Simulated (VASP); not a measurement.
# Sc2I with vdW-DF-cx: from relaxation to properties, part 4 of 6

Aim: relax Sc2I, then compute properties on the relaxed cell. The cell is invented: other elements were put on sites of a known structure type. It may not be a known or stable phase. The atoms of the start are displaced at random from the sites of a P-3m1 cell.

VASP 6.6.1, plane waves and PAW; the level of theory is named at each step.

Still holding for the runs below: This run has no spin polarisation. Its electron count is odd, so without a moment it is a metal by construction. The k-mesh is coarse for a metal.

So far. Step 4 (Single point with fields (vdW-DF-cx)): In this run the pressure is -0.02 GPa, small enough to go on. Step 5 (Band structure (vdW-DF-cx)): There is no gap at this level.

## 6. Density of states (vdW-DF-cx)

Level of this step: vdW-DF-cx; plane waves and PAW (Sc_sv, I); invented cell (VASP).

Here the states are counted by energy and projected on the atoms. The mesh is finer than in the run before.

Contents of INCAR:

```
SYSTEM = Sc2I
PREC = Accurate
ENCUT = 400
EDIFF = 1E-06
NELM = 100
ISMEAR = -5
SIGMA = 0.05
LREAL = .FALSE.
ALGO = Normal
GGA = CX
AGGAC = 0
LUSE_VDW = .TRUE.
LASPH = .TRUE.
NBANDS = 27
LORBIT = 11
LWAVE = .FALSE.
LCHARG = .FALSE.
NEDOS = 2001
```

Contents of POSCAR:

```
Sc2I
1.0
    3.6011450400      0.0000000000      0.0000000000
   -1.8005725200      3.1186830900      0.0000000000
    0.0000000000      0.0000000000      6.8090887700
Sc I
2 1
Direct
    0.6666666670      0.3333333330      0.8310881260
    0.3333333330      0.6666666670      0.1689118740
    0.0000000000      0.0000000000      0.5000000000
```

Contents of KPOINTS:

```
Automatic mesh
0
Gamma
9 9 4
0 0 0
```

Potentials, in the order of the species: Sc_sv and I (PBE family, release 64).

Launch:

```console
$ mpirun -np 1 vasp_std
```

Output:

```text
[... set-up lines as in an earlier step ...]
 entering main loop
       N       E                     dE             d eps       ncg     rms          rms(c)
DAV:   1     0.329702629613E+03    0.32970E+03   -0.11482E+04  2386   0.851E+02
DAV:   2     0.927911072051E+01   -0.32042E+03   -0.31104E+03  2394   0.369E+02
DAV:   3    -0.970842972573E+01   -0.18988E+02   -0.18150E+02  3534   0.962E+01
DAV:   4    -0.103213855499E+02   -0.61296E+00   -0.60892E+00  3660   0.168E+01
DAV:   5    -0.103300742903E+02   -0.86887E-02   -0.86828E-02  3464   0.214E+00    0.889E+00
DAV:   6    -0.874135580456E+01    0.15887E+01   -0.25734E+00  3255   0.156E+01    0.342E+00
DAV:   7    -0.848025579899E+01    0.26110E+00   -0.71312E-01  3261   0.573E+00    0.140E+00
DAV:   8    -0.846690486706E+01    0.13351E-01   -0.80129E-02  3424   0.316E+00    0.518E-01
DAV:   9    -0.846619049766E+01    0.71437E-03   -0.92569E-03  3266   0.877E-01    0.260E-01
DAV:  10    -0.846621821590E+01   -0.27718E-04   -0.25056E-03  3235   0.497E-01    0.929E-02
DAV:  11    -0.846615125997E+01    0.66956E-04   -0.43389E-04  3261   0.222E-01    0.158E-02
DAV:  12    -0.846615206692E+01   -0.80695E-06   -0.23112E-05  2925   0.375E-02    0.806E-03
DAV:  13    -0.846615180855E+01    0.25836E-06   -0.45626E-07  1756   0.887E-03
   1 F= -.84661518E+01 E0= -.84661518E+01  d E =0.000000E+00
 -----------------------------------------------------------------------------
|                                                                             |
|           W    W    AA    RRRRR   N    N  II  N    N   GGGG   !!!           |
|           W    W   A  A   R    R  NN   N  II  NN   N  G    G  !!!           |
|           W    W  A    A  R    R  N N  N  II  N N  N  G       !!!           |
|           W WW W  AAAAAA  RRRRR   N  N N  II  N  N N  G  GGG   !            |
|           WW  WW  A    A  R   R   N   NN  II  N   NN  G    G                |
|           W    W  A    A  R    R  N    N  II  N    N   GGGG   !!!           |
|                                                                             |
|     Tetrahedron method does not include variations of the Fermi             |
|     occupations, so forces and stress will be inaccurate. We suggest        |
|     using a different smearing scheme ISMEAR = 1 or 2 for metals in         |
|     relaxations.                                                            |
|                                                                             |
 -----------------------------------------------------------------------------
```

Elapsed: 42 s, on 1 MPI rank of Intel Xeon 6975P-C (Granite Rapids), shared host; peak memory 0.38 GiB.

From OUTCAR (step 6):

```text
   k-points           NKPTS =     43   k-points in BZ     NKDIM =     43   number of bands    NBANDS=     27

   NELECT =      29.0000    total number of electrons

 E-fermi :   5.8634

 k-point     1 :       0.0000    0.0000    0.0000
  band No.  band energies     occupation
    ...
     10      -0.5468      2.00000
     11       2.4820      2.00000
     12       3.7363      2.00000
     13       3.7363      2.00000
     14       5.4482      2.00000
     15       6.8479      0.00000
     16       6.8479      0.00000
     17       7.1434      0.00000
     18       7.1434      0.00000
     19       7.3917      0.00000
    ...

Total vdW correction in eV:      4.8316978

  Total       -0.0398598     -0.0398598      0.0208254      0.0000000     -0.0000000      0.0000000
  in kB       -0.8351125     -0.8351125      0.4363169      0.0000000     -0.0000000      0.0000000
  external PRESSURE =      -0.4113027 kB  Pullay stress =       0.0000000 kB

 POSITION                                       TOTAL-FORCE (eV/Angst)
 -----------------------------------------------------------------------------------
      1.80057      1.03956      5.65895         0.000000      0.000000      0.011826
     -0.00000      2.07912      1.15014        -0.000000     -0.000000     -0.011826
      0.00000      0.00000      3.40454        -0.000000      0.000000      0.000000
 -----------------------------------------------------------------------------------
    total drift:                                0.000000      0.000000      0.000000

  FREE ENERGIE OF THE ION-ELECTRON SYSTEM (eV)
  ---------------------------------------------------
  free  energy   TOTEN  =        -8.4661518086 eV

  energy  without entropy=       -8.4661518086  energy(sigma->0) =       -8.46615181

Total vdW correction in eV:      4.8316726

[... 6 parts as in an earlier step ...]

[... 10 further parts left out ...]
```

With tetrahedra the forces and stress of a metal are not exact derivatives of the energy.

This step gave:

```yaml
irreducible_k_points: 43
free_energy_toten: -8.466 eV
fermi_energy: 5.863 eV
pressure: -0.04113 GPa
dos_at_the_fermi_level: 3.252 states/eV/cell
```

The density of states has structure finer than the step of the table below, so its rows give means over 0.5 eV, whole bins alone (the curve runs from -12.0 to 2.45 eV). Peaks (eV: height): total -5.14: 4.81, -0.39: 6.20, -0.11: 7.54, 1.09: 10.4, 1.22: 9.90, 1.50: 10.1, 2.33: 5.87; Sc d -0.39: 2.98, -0.11: 3.71, 1.09: 6.84, 1.22: 7.13, 1.50: 7.08, 2.33: 4.48; I p -6.59: 0.885, -5.42: 1.78, -5.23: 2.12, -5.14: 2.14, -5.08: 1.86, -3.43: 0.746, -2.80: 0.782.

States under -12.0 eV and over 2.5 eV are left out. Density of states against energy, zero at the Fermi level; means over each step; values in states/eV/cell:

| energy (eV) | total | Sc d | I p |
| --- | --- | --- | --- |
| -7.5 | 0 | 0 | 0 |
| -7.0 | 0.475 | 0.00922 | 0.191 |
| -6.5 | 1.86 | 0.0331 | 0.732 |
| -6.0 | 1.52 | 0.0318 | 0.597 |
| -5.5 | 2.06 | 0.0897 | 0.888 |
| -5.0 | 1.94 | 0.0969 | 0.870 |
| -4.5 | 0.705 | 0.0285 | 0.327 |
| -4.0 | 0.917 | 0.0418 | 0.446 |
| -3.5 | 1.24 | 0.0613 | 0.628 |
| -3.0 | 0.893 | 0.0492 | 0.448 |
| -2.5 | 0.792 | 0.0473 | 0.281 |
| -2.0 | 0.795 | 0.0645 | 0.109 |
| -1.5 | 1.30 | 0.234 | 0.0497 |
| -1.0 | 1.54 | 0.470 | 0.0187 |
| -0.5 | 3.66 | 1.70 | 0.0605 |
| 0.0 | 3.31 | 1.67 | 0.0267 |
| 0.5 | 1.08 | 0.652 | 0.00753 |
| 1.0 | 7.08 | 4.48 | 0.0357 |
| 1.5 | 5.86 | 4.17 | 0.0879 |
| 2.0 | 3.39 | 2.44 | 0.0698 |

The finer mesh and the other smearing move the Fermi level by -0.03 eV from the 6×6×3 run, a small shift, which tests the Fermi level alone. Of the states within 0.3 eV of the Fermi level, the largest shares in the PAW spheres are Sc d 50 %. The rest lies in smaller channels or between the spheres.

## 7. Volume scan with vdW-DF-cx, volume scale 0.94

An equation of state needs energies on both sides of the minimum, all on one mesh and cutoff.

Contents of INCAR:

```
SYSTEM = Sc2I
PREC = Accurate
ENCUT = 400
EDIFF = 1E-06
NELM = 100
ISMEAR = -1
SIGMA = 0.05
LREAL = .FALSE.
ALGO = Normal
GGA = CX
AGGAC = 0
LUSE_VDW = .TRUE.
LASPH = .TRUE.
NBANDS = 20
LORBIT = 11
LWAVE = .FALSE.
LCHARG = .FALSE.
ISIF = 2
```

Contents of POSCAR:

```
Sc2I
1.0
    3.5276316567      0.0000000000      0.0000000000
   -1.7638158283      3.0550186325      0.0000000000
    0.0000000000      0.0000000000      6.6700887721
Sc I
2 1
Direct
    0.6666666670      0.3333333330      0.8310881260
    0.3333333330      0.6666666670      0.1689118740
    0.0000000000      0.0000000000      0.5000000000
```

Contents of KPOINTS:

```
Automatic mesh
0
Gamma
6 6 3
0 0 0
```

Launch:

```console
$ mpirun -np 1 vasp_std
```

Output:

```text
[... set-up lines as in an earlier step ...]
 entering main loop
       N       E                     dE             d eps       ncg     rms          rms(c)
DAV:   1     0.399244129623E+03    0.39924E+03   -0.12054E+04   704   0.117E+03
DAV:   2     0.184077106673E+02   -0.38084E+03   -0.37426E+03   904   0.557E+02
DAV:   3    -0.907001820305E+01   -0.27478E+02   -0.26310E+02  1112   0.156E+02
DAV:   4    -0.101694427951E+02   -0.10994E+01   -0.10768E+01  1120   0.234E+01
DAV:   5    -0.102006891871E+02   -0.31246E-01   -0.31125E-01  1152   0.347E+00    0.954E+00
DAV:   6    -0.869087409748E+01    0.15098E+01   -0.33559E+00   932   0.207E+01    0.376E+00
DAV:   7    -0.843037497522E+01    0.26050E+00   -0.11219E+00   948   0.876E+00    0.137E+00
DAV:   8    -0.842099950411E+01    0.93755E-02   -0.11234E-01  1060   0.473E+00    0.602E-01
DAV:   9    -0.841986805966E+01    0.11314E-02   -0.14297E-02   984   0.125E+00    0.296E-01
DAV:  10    -0.841994639424E+01   -0.78335E-04   -0.26823E-03  1092   0.637E-01    0.745E-02
DAV:  11    -0.841988794319E+01    0.58451E-04   -0.46101E-04  1104   0.283E-01    0.203E-02
DAV:  12    -0.841988578720E+01    0.21560E-05   -0.20658E-05  1056   0.397E-02    0.698E-03
DAV:  13    -0.841988568930E+01    0.97898E-07   -0.17662E-06   840   0.160E-02
   1 F= -.84198857E+01 E0= -.84051188E+01  d E =-.295338E-01
```

It took 30 s on 1 MPI rank; peak memory 0.35 GiB.

From OUTCAR (step 7):

```text
   ENCUT  =  400.0 eV  29.40 Ry    5.42 a.u.   5.75  5.75 10.88*2*pi/ulx,y,z

   NELECT =      29.0000    total number of electrons

 E-fermi :   6.4235

 k-point     1 :       0.0000    0.0000    0.0000
  band No.  band energies     occupation
    ...
     10      -0.2116      2.00000
     11       2.9835      2.00000
     12       4.3747      2.00000
     13       4.3747      2.00000
     14       5.9377      1.99988
     15       7.4276      0.00000
     16       7.4276      0.00000
     17       7.7534      0.00000
     18       7.7534      0.00000
     19       8.0245      0.00000
    ...

Total vdW correction in eV:      4.7184618

  Total        1.6827897      1.6827897      1.7142266      0.0000000      0.0000000      0.0000000
  in kB       37.5069464     37.5069465     38.2076294      0.0000000      0.0000000      0.0000000
  external PRESSURE =      37.7405074 kB  Pullay stress =       0.0000000 kB

 POSITION                                       TOTAL-FORCE (eV/Angst)
 -----------------------------------------------------------------------------------
      1.76382      1.01834      5.54343         0.000000     -0.000000     -0.042503
     -0.00000      2.03668      1.12666        -0.000000      0.000000      0.042503
      0.00000      0.00000      3.33504        -0.000000      0.000000     -0.000000
 -----------------------------------------------------------------------------------
    total drift:                                0.000000      0.000000      0.000000

  FREE ENERGIE OF THE ION-ELECTRON SYSTEM (eV)
  ---------------------------------------------------
  free  energy   TOTEN  =        -8.4198856893 eV

  energy  without entropy=       -8.3903519321  energy(sigma->0) =       -8.40511881

Total vdW correction in eV:      4.7184485

[... 3 parts as in an earlier step ...]

[... 13 further parts left out ...]
```

The scan keeps the cell's shape and the fractional positions fixed.

Numbers from this step:

```
bands                   : 20
irreducible k-points    : 17
free energy (TOTEN)     : -8.420 eV
energy at zero smearing : -8.405 eV
Fermi energy            : 6.423 eV
pressure                : 3.774 GPa
```

The pressure here is 3.77 GPa.

## 8. Volume scan with vdW-DF-cx, volume scale 0.96

INCAR is that of step 7.

Contents of POSCAR:

```
Sc2I
1.0
    3.5524749516      0.0000000000      0.0000000000
   -1.7762374758      3.0765335570      0.0000000000
    0.0000000000      0.0000000000      6.7170627759
Sc I
2 1
Direct
    0.6666666670      0.3333333330      0.8310881260
    0.3333333330      0.6666666670      0.1689118740
    0.0000000000      0.0000000000      0.5000000000
```

KPOINTS is that of step 7.

Launch:

```console
$ mpirun -np 1 vasp_std
```

Output:

```text
[... set-up lines as in an earlier step ...]
 entering main loop
       N       E                     dE             d eps       ncg     rms          rms(c)
DAV:   1     0.396049072829E+03    0.39605E+03   -0.11904E+04   696   0.115E+03
DAV:   2     0.175175277372E+02   -0.37853E+03   -0.37188E+03   952   0.564E+02
DAV:   3    -0.922705756674E+01   -0.26745E+02   -0.25808E+02  1104   0.155E+02
DAV:   4    -0.102332341889E+02   -0.10062E+01   -0.99570E+00  1104   0.228E+01
DAV:   5    -0.102583208158E+02   -0.25087E-01   -0.25045E-01  1124   0.368E+00    0.930E+00
DAV:   6    -0.872191135020E+01    0.15364E+01   -0.34800E+00   924   0.208E+01    0.364E+00
DAV:   7    -0.846156573165E+01    0.26035E+00   -0.11107E+00   944   0.867E+00    0.137E+00
DAV:   8    -0.845114273541E+01    0.10423E-01   -0.11730E-01  1076   0.466E+00    0.597E-01
DAV:   9    -0.844988684609E+01    0.12559E-02   -0.15858E-02   992   0.128E+00    0.304E-01
DAV:  10    -0.844998186923E+01   -0.95023E-04   -0.29892E-03  1096   0.682E-01    0.775E-02
DAV:  11    -0.844991235344E+01    0.69516E-04   -0.53913E-04  1096   0.302E-01    0.211E-02
DAV:  12    -0.844991026108E+01    0.20924E-05   -0.23809E-05  1104   0.429E-02    0.794E-03
DAV:  13    -0.844991012097E+01    0.14011E-06   -0.19308E-06   792   0.155E-02
   1 F= -.84499101E+01 E0= -.84354255E+01  d E =-.289692E-01
```

It took 29 s on 1 MPI rank; peak memory 0.36 GiB.

From OUTCAR (step 8):

```text
   ENCUT  =  400.0 eV  29.40 Ry    5.42 a.u.   5.79  5.79 10.95*2*pi/ulx,y,z

   NELECT =      29.0000    total number of electrons

 E-fermi :   6.2410

 k-point     1 :       0.0000    0.0000    0.0000
  band No.  band energies     occupation
    ...
     10      -0.3289      2.00000
     11       2.8093      2.00000
     12       4.1529      2.00000
     13       4.1529      2.00000
     14       5.7693      1.99984
     15       7.2288      0.00000
     16       7.2288      0.00000
     17       7.5439      0.00000
     18       7.5439      0.00000
     19       7.8060      0.00000
    ...

Total vdW correction in eV:      4.7573806

  Total        1.0829768      1.0829768      1.1022474     -0.0000000     -0.0000000      0.0000000
  in kB       23.6351101     23.6351102     24.0556766     -0.0000000     -0.0000000      0.0000000
  external PRESSURE =      23.7752990 kB  Pullay stress =       0.0000000 kB

 POSITION                                       TOTAL-FORCE (eV/Angst)
 -----------------------------------------------------------------------------------
      1.77624      1.02551      5.58247         0.000000      0.000000     -0.021226
     -0.00000      2.05102      1.13459        -0.000000     -0.000000      0.021226
      0.00000      0.00000      3.35853        -0.000000      0.000000      0.000000
 -----------------------------------------------------------------------------------
    total drift:                                0.000000      0.000000      0.000000

  FREE ENERGIE OF THE ION-ELECTRON SYSTEM (eV)
  ---------------------------------------------------
  free  energy   TOTEN  =        -8.4499101210 eV

  energy  without entropy=       -8.4209409570  energy(sigma->0) =       -8.43542554

Total vdW correction in eV:      4.7573628

[... 3 parts as in an earlier step ...]

[... 13 further parts left out ...]
```

This step gave:

* free energy (TOTEN): -8.450 eV
* energy at zero smearing: -8.435 eV
* Fermi energy: 6.241 eV
* pressure: 2.378 GPa

The pressure falls from 3.77 to 2.38 GPa.

The run ends at a pressure of 2.38 GPa, with forces up to 0.021 eV/Å.

## 9. Volume scan with vdW-DF-cx, volume scale 0.98

INCAR is that of step 8.

Contents of POSCAR:

```
Sc2I
1.0
    3.5769755531      0.0000000000      0.0000000000
   -1.7884877766      3.0977517003      0.0000000000
    0.0000000000      0.0000000000      6.7633888107
Sc I
2 1
Direct
    0.6666666670      0.3333333330      0.8310881260
    0.3333333330      0.6666666670      0.1689118740
    0.0000000000      0.0000000000      0.5000000000
```

KPOINTS is that of step 8.

Launch:

```console
$ mpirun -np 1 vasp_std
```

Output:

```text
[... set-up lines as in an earlier step ...]
 entering main loop
       N       E                     dE             d eps       ncg     rms          rms(c)
DAV:   1     0.412447242857E+03    0.41245E+03   -0.12054E+04   688   0.117E+03
DAV:   2     0.176062313828E+02   -0.39484E+03   -0.38563E+03   936   0.563E+02
DAV:   3    -0.944051300740E+01   -0.27047E+02   -0.26199E+02  1128   0.164E+02
DAV:   4    -0.102814730302E+02   -0.84096E+00   -0.82917E+00  1096   0.228E+01
[...]
DAV:  11    -0.846720898700E+01    0.10124E-03   -0.75699E-04  1048   0.340E-01    0.224E-02
DAV:  12    -0.846720658968E+01    0.23973E-05   -0.28825E-05  1096   0.521E-02    0.857E-03
DAV:  13    -0.846720653476E+01    0.54915E-07   -0.23711E-06   840   0.170E-02
   1 F= -.84672065E+01 E0= -.84530002E+01  d E =-.284127E-01
```

The job ended after 30 s (1 MPI rank; peak memory 0.36 GiB).

From OUTCAR (step 9):

```text
  Total        0.5216814      0.5216814      0.5253192     -0.0000000      0.0000000      0.0000000
  in kB       11.1529309     11.1529309     11.2307030     -0.0000000      0.0000000      0.0000000
  external PRESSURE =      11.1788550 kB  Pullay stress =       0.0000000 kB

 POSITION                                       TOTAL-FORCE (eV/Angst)
 -----------------------------------------------------------------------------------
      1.78849      1.03258      5.62097        -0.000000     -0.000000      0.001697
     -0.00000      2.06517      1.14242         0.000000      0.000000     -0.001697
      0.00000      0.00000      3.38169         0.000000      0.000000      0.000000
 -----------------------------------------------------------------------------------
    total drift:                                0.000000      0.000000      0.000000

  FREE ENERGIE OF THE ION-ELECTRON SYSTEM (eV)
  ---------------------------------------------------
  free  energy   TOTEN  =        -8.4672065348 eV

  energy  without entropy=       -8.4387937884  energy(sigma->0) =       -8.45300016

[... 1 part as in an earlier step ...]

[... 2 further parts left out ...]
[key lines of the parts left out:]
E-fermi :   6.0652
```

The pressure falls from 2.38 to 1.12 GPa.

The run ends at a pressure of 1.12 GPa, with forces up to 0.0017 eV/Å.

## 10. Volume scan with vdW-DF-cx, volume scale 1

INCAR is that of step 9.

Contents of POSCAR:

```
Sc2I
1.0
    3.6011450400      0.0000000000      0.0000000000
   -1.8005725200      3.1186830900      0.0000000000
    0.0000000000      0.0000000000      6.8090887700
Sc I
2 1
Direct
    0.6666666670      0.3333333330      0.8310881260
    0.3333333330      0.6666666670      0.1689118740
    0.0000000000      0.0000000000      0.5000000000
```

KPOINTS is that of step 9.

Launch:

```console
$ mpirun -np 1 vasp_std
```

Output:

```text
[... set-up lines as in an earlier step ...]
 entering main loop
       N       E                     dE             d eps       ncg     rms          rms(c)
[... 13 cycles as in an earlier step ...]
   1 F= -.84731096E+01 E0= -.84591643E+01  d E =-.278907E-01
```

The job ended after 28 s (1 MPI rank; peak memory 0.36 GiB).

OUTCAR, selected parts (step 10):

```text
[... 6 parts as in an earlier step ...]

[... 1 further part left out ...]
[key lines of the parts left out:]
E-fermi :   5.8955
```

The pressure falls from 1.12 to -0.02 GPa.

The run ends at a pressure of -0.02 GPa, with forces up to 0.026 eV/Å.

[end of part 4 of 6]

[Lines on the potential files, build, host, timing and source positions are cut from VASP's logs without a mark.]

[Logs are printed without paths, hosts, clocks, repeated set-up lines and the standing remarks that a program may print on its own settings, such as how far it seeks lower states.]

[Hosts, paths, dates, database ids (printed as entryN), source tags and the programs' standing remarks are cut or masked in the printed files.]

[A measured line is paired with the nearest computed mode of its activity, which favours agreement.]

[In band tables of VASP the shares of atoms and orbitals are scaled to a sum of 1 inside the atoms' spheres.]
